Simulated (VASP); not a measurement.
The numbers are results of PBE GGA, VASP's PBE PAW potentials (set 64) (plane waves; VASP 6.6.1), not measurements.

A VASP calculation is set up with these files.

INCAR:
```
ALGO=Normal
EDIFF=1E-6
ENCUT=300
GGA=PE
ISIF=2
ISMEAR=-1
ISPIN=2
LASPH=T
LCHARG=F
LMAXMIX=4
LORBIT=11
LREAL=F
LWAVE=F
MAGMOM=5.0 -5.0 2*0.0
NELM=100
PREC=Accurate
SIGMA=0.02
SYSTEM=MnS
```

File POSCAR:
```
MnS
1
    5.2200000000     2.6100000000     2.6100000000
    2.6100000000     5.2200000000     2.6100000000
    2.6100000000     2.6100000000     5.2200000000
Mn S
2 2
Direct
 -0.0061000000  -0.0086350000   0.0130370000
  0.4796320000   0.5139900000   0.5003000000
  0.2552930000   0.2513980000   0.2486380000
  0.7711750000   0.7432480000   0.7380250000
```

File KPOINTS:
```
Automatic mesh
0
G
 4 4 4
```

POTCAR, in this order: Mn_pv S (PBE.64 set). Program: vasp_std.

Output

File OUTCAR:
```
 ion  position               nearest neighbor table
   1  0.994  0.991  0.013-   4 2.56   3 2.56   3 2.57   4 2.63   3 2.63   4 2.69
   2  0.480  0.514  0.500-   4 2.48   3 2.61   4 2.62   3 2.64   4 2.65   3 2.71
   3  0.255  0.251  0.249-   1 2.56   1 2.57   2 2.61   1 2.63   2 2.64   2 2.71
   4  0.771  0.743  0.738-   2 2.48   1 2.56   2 2.62   1 2.63   2 2.65   1 2.69
  LATTYP: Found a trigonal (rhomboedric) cell.
 ALAT       =     6.3931682287
 COS(alpha) =     0.8333333333
 Subroutine PRICEL returns:
 Original cell was already a primitive cell.
 Subroutine GETGRP returns: Found  1 space group operations
The static configuration has the point symmetry C_1 .
The dynamic configuration has the point symmetry C_1 .
The overall configuration has the point symmetry C_1 .
 Subroutine INISYM returns: Found  1 space group operations
 Subroutine IBZKPT returns following result:
 Found     36 irreducible k-points:

 Following reciprocal coordinates:
            Coordinates               Weight
  0.000000  0.000000  0.000000      1.000000
  0.250000 -0.000000 -0.000000      2.000000
 -0.000000  0.250000 -0.000000      2.000000
  0.000000  0.000000  0.250000      2.000000
  0.500000 -0.000000 -0.000000      1.000000
...
```

**OSZICAR**
```
       N       E                     dE             d eps       ncg     rms          rms(c)
DAV:   1     0.279013589943E+03    0.27901E+03   -0.16464E+04  3848   0.124E+03
DAV:   2    -0.370486389057E+01   -0.28272E+03   -0.27863E+03  3396   0.385E+02
DAV:   3    -0.298890997216E+02   -0.26184E+02   -0.25704E+02  4635   0.109E+02
DAV:   4    -0.305458571569E+02   -0.65676E+00   -0.65631E+00  3915   0.173E+01
DAV:   5    -0.305582805194E+02   -0.12423E-01   -0.12421E-01  4192   0.271E+00    0.157E+01
DAV:   6    -0.280609901539E+02    0.24973E+01   -0.21297E+01  4527   0.419E+01    0.134E+01
DAV:   7    -0.283297101866E+02   -0.26872E+00   -0.18085E+00  3749   0.130E+01    0.799E+00
DAV:   8    -0.283474689546E+02   -0.17759E-01   -0.31534E-01  4520   0.548E+00    0.362E+00
DAV:   9    -0.283404686667E+02    0.70003E-02   -0.63910E-02  4501   0.259E+00    0.536E-01
DAV:  10    -0.283461709831E+02   -0.57023E-02   -0.53679E-03  3858   0.682E-01    0.249E-01
DAV:  11    -0.283465039650E+02   -0.33298E-03   -0.51212E-04  4014   0.174E-01    0.157E-01
DAV:  12    -0.283466082095E+02   -0.10424E-03   -0.16164E-04  3865   0.837E-02    0.868E-02
DAV:  13    -0.283466268251E+02   -0.18616E-04   -0.36048E-05  3888   0.568E-02    0.268E-02
DAV:  14    -0.283466262707E+02    0.55441E-06   -0.14869E-05  4391   0.315E-02    0.115E-02
DAV:  15    -0.283466283363E+02   -0.20655E-05   -0.28379E-06  2709   0.127E-02    0.409E-03
DAV:  16    -0.283466284176E+02   -0.81287E-07   -0.20539E-07  2181   0.441E-03
   1 F= -.28346628E+02 E0= -.28346628E+02  d E =-.296047E-10  mag=     0.0000
```

File OUTCAR:
```
------------------------ aborting loop because EDIFF is reached ----------------------------------------
  FORCE on cell =-STRESS in cart. coord.  units (eV):
  Direction    XX          YY          ZZ          XY          YZ          ZX
  --------------------------------------------------------------------------------------
  Total       -1.3156654     -1.6712130     -1.6811629     -0.1424179     -0.1356171     -0.1483066
  in kB      -29.6397489    -37.6496444    -37.8737979     -3.2084388     -3.0552275     -3.3411005
  external PRESSURE =     -35.0543971 kB  Pullay stress =       0.0000000 kB
  volume of cell :       71.12
      direct lattice vectors                 reciprocal lattice vectors
     5.220000000  2.610000000  2.610000000     0.287356322 -0.095785441 -0.095785441
     2.610000000  5.220000000  2.610000000    -0.095785441  0.287356322 -0.095785441
     2.610000000  2.610000000  5.220000000    -0.095785441 -0.095785441  0.287356322
 POSITION                                       TOTAL-FORCE (eV/Angst)
 -----------------------------------------------------------------------------------
      7.80965      7.80303      5.24959         0.008889      0.051253     -0.026360
      5.15098      5.24065      5.20492         0.211373      0.069928      0.104492
      2.63772      2.62756      2.62035        -0.072510     -0.122153     -0.105560
      7.89166      7.81877      7.80513        -0.147752      0.000973      0.027427
 -----------------------------------------------------------------------------------
    total drift:                                0.001087      0.001384      0.001398
  FREE ENERGIE OF THE ION-ELECTRON SYSTEM (eV)
  ---------------------------------------------------
  free  energy   TOTEN  =       -28.3466284176 eV

  energy  without entropy=      -28.3466284175  energy(sigma->0) =      -28.34662842

 total charge

# of ion       s       p       d       tot
------------------------------------------
    1        0.209   6.159   4.943  11.311
    2        0.208   6.156   4.944  11.308
    3        1.325   2.409   0.000   3.734
    4        1.324   2.416   0.000   3.740
--------------------------------------------------
tot          3.066  17.140   9.887  30.093

 magnetization (x)

# of ion       s       p       d       tot
------------------------------------------
    1        0.021   0.016   4.168   4.205
    2       -0.020  -0.015  -4.170  -4.206
    3        0.000   0.004   0.000   0.005
    4        0.000  -0.005   0.000  -0.005
--------------------------------------------------
tot          0.001  -0.000  -0.002  -0.001
```
(Selected blocks of OUTCAR.)

At this cut-off the stress carries a Pulay error, which pulls relaxed volumes low.

The structure is a typed MnS crystal (Fm-3m). The cell was not relaxed at this level, atoms are displaced from their ideal sites. The k-mesh is coarse (spacing up to 0.50 per Å, 2π included), so the numbers may not be converged in it.
